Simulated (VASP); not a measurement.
Level of theory: LDA (Ceperley-Alder, Perdew-Zunger), VASP's LDA PAW potentials (set 64) (plane waves; VASP).

VASP input:

POSCAR:
```
RuSi
1
    4.6673507782     0.0000000000    -0.0000000000
   -0.0000000000     4.6673507782     0.0000000000
   -0.0000000000    -0.0000000000     4.6673507782
Si Ru
4 4
Direct
  0.1618456548   0.3381543452   0.6618456548
  0.6618456548   0.1618456548   0.3381543452
  0.8381543452   0.8381543452   0.8381543452
  0.3381543452   0.6618456548   0.1618456548
  0.8688247526   0.6311752474   0.3688247526
  0.3688247526   0.8688247526   0.6311752474
  0.1311752474   0.1311752474   0.1311752474
  0.6311752474   0.3688247526   0.8688247526
```

File KPOINTS:
```
Automatic mesh
0
Gamma
5 5 5
0 0 0
```

**INCAR**
```
IBRION=2   # conjugate gradients
ALGO=Normal   # blocked Davidson
PREC=Accurate
EDIFF=1E-6
LCHARG=.FALSE.
LWAVE=.FALSE.
NSW=40   # most ionic steps
LMAXMIX=4
ISIF=3   # ions, shape and volume
LASPH=.TRUE.
ISMEAR=0   # Gaussian
SIGMA=0.05
EDIFFG=-0.02
LREAL=.FALSE.   # projection in real space or not
ENCUT=500   # plane-wave cut-off (eV)
SYSTEM=RuSi
NELM=100
```

POTCAR, in this order: Si Ru_pv (LDA.64 set). Program: vasp_std.

The resulting files:

OSZICAR:
```
       N       E                     dE             d eps       ncg     rms          rms(c)
DAV:   1     0.721537529968E+03    0.72154E+03   -0.40052E+04   962   0.166E+03
DAV:   2    -0.388304630402E+02   -0.76037E+03   -0.74503E+03   981   0.491E+02
DAV:   3    -0.746273025033E+02   -0.35797E+02   -0.34888E+02  1153   0.963E+01
DAV:   4    -0.753644363490E+02   -0.73713E+00   -0.73490E+00  1132   0.129E+01
DAV:   5    -0.753775728726E+02   -0.13137E-01   -0.13129E-01  1203   0.179E+00    0.349E+01
DAV:   6    -0.727284827905E+02    0.26491E+01   -0.20437E+01  1072   0.260E+01    0.805E+00
DAV:   7    -0.722901834270E+02    0.43830E+00   -0.28118E+00  1072   0.948E+00    0.796E+00
DAV:   8    -0.721655233038E+02    0.12466E+00   -0.42610E-01  1049   0.351E+00    0.729E-01
DAV:   9    -0.721636410299E+02    0.18823E-02   -0.18291E-02  1177   0.667E-01    0.446E-01
DAV:  10    -0.721628748544E+02    0.76618E-03   -0.26538E-03  1089   0.336E-01    0.135E-01
DAV:  11    -0.721628506095E+02    0.24245E-04   -0.26331E-04  1089   0.864E-02    0.569E-02
DAV:  12    -0.721628502456E+02    0.36390E-06   -0.15916E-05  1124   0.239E-02    0.134E-02
DAV:  13    -0.721628494240E+02    0.82161E-06   -0.37484E-06   876   0.119E-02
   1 F= -.72162849E+02 E0= -.72162845E+02  d E =-.721628E+02
```

File OUTCAR:
```
------------------------ aborting loop because EDIFF is reached ----------------------------------------
  FORCE on cell =-STRESS in cart. coord.  units (eV):
  Direction    XX          YY          ZZ          XY          YZ          ZX
  --------------------------------------------------------------------------------------
  Total       -0.0084242     -0.0084242     -0.0084242      0.0000000      0.0000000     -0.0000000
  in kB       -0.1327476     -0.1327476     -0.1327476      0.0000000      0.0000000     -0.0000000
  external PRESSURE =      -0.1327476 kB  Pullay stress =       0.0000000 kB
  volume of cell :      101.67
      direct lattice vectors                 reciprocal lattice vectors
     4.667350778  0.000000000  0.000000000     0.214254306  0.000000000  0.000000000
     0.000000000  4.667350778  0.000000000     0.000000000  0.214254306  0.000000000
     0.000000000  0.000000000  4.667350778     0.000000000  0.000000000  0.214254306
 POSITION                                       TOTAL-FORCE (eV/Angst)
 -----------------------------------------------------------------------------------
      0.75539      1.57828      3.08907        -0.002889      0.002889     -0.002889
      3.08907      0.75539      1.57828        -0.002889     -0.002889      0.002889
      3.91196      3.91196      3.91196         0.002889      0.002889      0.002889
      1.57828      3.08907      0.75539         0.002889     -0.002889     -0.002889
      4.05511      2.94592      1.72143         0.007074     -0.007074      0.007074
      1.72143      4.05511      2.94592         0.007074      0.007074     -0.007074
      0.61224      0.61224      0.61224        -0.007074     -0.007074     -0.007074
      2.94592      1.72143      4.05511        -0.007074      0.007074      0.007074
 -----------------------------------------------------------------------------------
    total drift:                               -0.000000     -0.000000     -0.000000
  FREE ENERGIE OF THE ION-ELECTRON SYSTEM (eV)
  ---------------------------------------------------
  free  energy   TOTEN  =       -72.1628494240 eV

  energy  without entropy=      -72.1628399511  energy(sigma->0) =      -72.16284469

 reached required accuracy - stopping structural energy minimisation
```
(Selected blocks of OUTCAR.)

The compound is RuSi in the B20 structure. It was relaxed first.
